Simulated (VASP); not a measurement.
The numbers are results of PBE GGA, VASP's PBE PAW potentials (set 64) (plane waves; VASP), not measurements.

A VASP calculation is set up with these files.

**INCAR**
```
! general
SYSTEM =TiSe2
PREC   =Accurate
ENCUT  =300
LREAL  =.FALSE.
LASPH  =.TRUE.

! electronic loop
EDIFF  =1E-6
NELM   =100
ALGO   =Normal
LMAXMIX=4

! smearing
ISMEAR =-1
SIGMA  =0.1

! functional
GGA    =PE

! ions
ISIF   =2

! output
LWAVE  =.FALSE.
LCHARG =.FALSE.
```

**KPOINTS**
```
Automatic mesh
0
Gamma
7 7 3
0 0 0
```

**POSCAR**
```
TiSe2
3.556570
  1.0000000000   0.0000000000   0.0000000000
 -0.5000000000   0.8660254121   0.0000000000
  0.0000000000   0.0000000000   1.7847617227
Ti Se
1 2
direct
 -0.0071880000   0.0004930000  -0.0028660000
  0.3456460000   0.6722000000   0.2469980000
  0.6615410000   0.3273070000   0.7558680000
```

POTCAR, in this order: Ti_sv Se (PBE.64 set). Program: vasp_std.

Output of the run:

File OSZICAR:
```
       N       E                     dE             d eps       ncg     rms          rms(c)
DAV:   1     0.150522034076E+03    0.15052E+03   -0.86953E+03  2392   0.101E+03
DAV:   2    -0.957333952094E+01   -0.16010E+03   -0.15826E+03  2848   0.299E+02
DAV:   3    -0.211360328614E+02   -0.11563E+02   -0.11329E+02  3472   0.814E+01
DAV:   4    -0.214069650602E+02   -0.27093E+00   -0.27085E+00  3200   0.122E+01
DAV:   5    -0.214176206533E+02   -0.10656E-01   -0.10655E-01  3520   0.188E+00    0.123E+01
DAV:   6    -0.201034658753E+02    0.13142E+01   -0.50749E+01  3400   0.486E+01    0.127E+01
DAV:   7    -0.185758823668E+02    0.15276E+01   -0.35623E+01  3440   0.369E+01    0.514E+00
DAV:   8    -0.182462408144E+02    0.32964E+00   -0.46963E+00  2840   0.154E+01    0.217E+00
DAV:   9    -0.181935263623E+02    0.52714E-01   -0.38196E-01  2832   0.456E+00    0.552E-01
DAV:  10    -0.181941049087E+02   -0.57855E-03   -0.35535E-02  3184   0.133E+00    0.235E-01
DAV:  11    -0.181945390966E+02   -0.43419E-03   -0.19446E-02  3296   0.838E-01    0.197E-01
DAV:  12    -0.181937948756E+02    0.74422E-03   -0.38626E-03  3328   0.395E-01    0.424E-02
DAV:  13    -0.181937935999E+02    0.12757E-05   -0.75574E-05  2696   0.535E-02    0.212E-02
DAV:  14    -0.181937869059E+02    0.66940E-05   -0.85378E-05  3608   0.462E-02    0.577E-03
DAV:  15    -0.181937874806E+02   -0.57467E-06   -0.25486E-06  2376   0.117E-02
   1 F= -.18193787E+02 E0= -.18178853E+02  d E =-.298693E-01
```

OUTCAR:
```
------------------------ aborting loop because EDIFF is reached ----------------------------------------
  FORCE on cell =-STRESS in cart. coord.  units (eV):
  Direction    XX          YY          ZZ          XY          YZ          ZX
  --------------------------------------------------------------------------------------
  Total       -0.3578053     -0.4945242     -0.3128467      0.0525467     -0.2774626     -0.2782628
  in kB       -8.2442729    -11.3944452     -7.2083719      1.2107414     -6.3930802     -6.4115164
  external PRESSURE =      -8.9490300 kB  Pullay stress =       0.0000000 kB
  volume of cell :       69.54
      direct lattice vectors                 reciprocal lattice vectors
     3.556570000  0.000000000  0.000000000     0.281169779  0.162333446  0.000000000
    -1.778285000  3.080080000  0.000000000     0.000000000  0.324666892  0.000000000
     0.000000000  0.000000000  6.347630000     0.000000000  0.000000000  0.157539113
  FREE ENERGIE OF THE ION-ELECTRON SYSTEM (eV)
  ---------------------------------------------------
  free  energy   TOTEN  =       -18.1937874806 eV

  energy  without entropy=      -18.1639181526  energy(sigma->0) =      -18.17885282
```
(Selected blocks of OUTCAR.)

At this cut-off the stress carries a Pulay error, which pulls relaxed volumes low.

The structure comes from a computed database's TiSe2 entry; how it stands against other phases isn't given here. The cell was not relaxed at this level, atoms are displaced from their ideal sites.
